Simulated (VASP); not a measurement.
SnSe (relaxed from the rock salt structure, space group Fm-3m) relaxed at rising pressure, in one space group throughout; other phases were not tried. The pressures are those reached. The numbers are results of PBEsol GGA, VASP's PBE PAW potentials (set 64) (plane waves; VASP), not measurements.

```csv
P (GPa),V (Å³/atom),k-mesh
-0.07,26.312,8×8×8
4.97,24.384,8×8×8
9.93,23.028,8×8×8
19.91,21.114,8×8×8
29.93,19.732,8×8×8
```

A change of mesh leaves a small step in the series.

Fit an equation of state and predict the volume at 45.00 GPa.

Least squares on the third-order Birch-Murnaghan form, P = (3B0/2)(y⁷ − y⁵)[1 + (3/4)(B′ − 4)(y² − 1)] with y = (V0/V)^(1/3), gives V0 = 26.266 Å³/atom, B0 = 58 GPa and B′ = 4.2, and so 18.246 Å³/atom. The run gave 18.262 Å³/atom, +0.1 % from the fit.

Pressures at which the relaxation failed are left out.

The structure was generated: SnSe was put into the rock salt type (Fm-3m), which need not be its known phase.
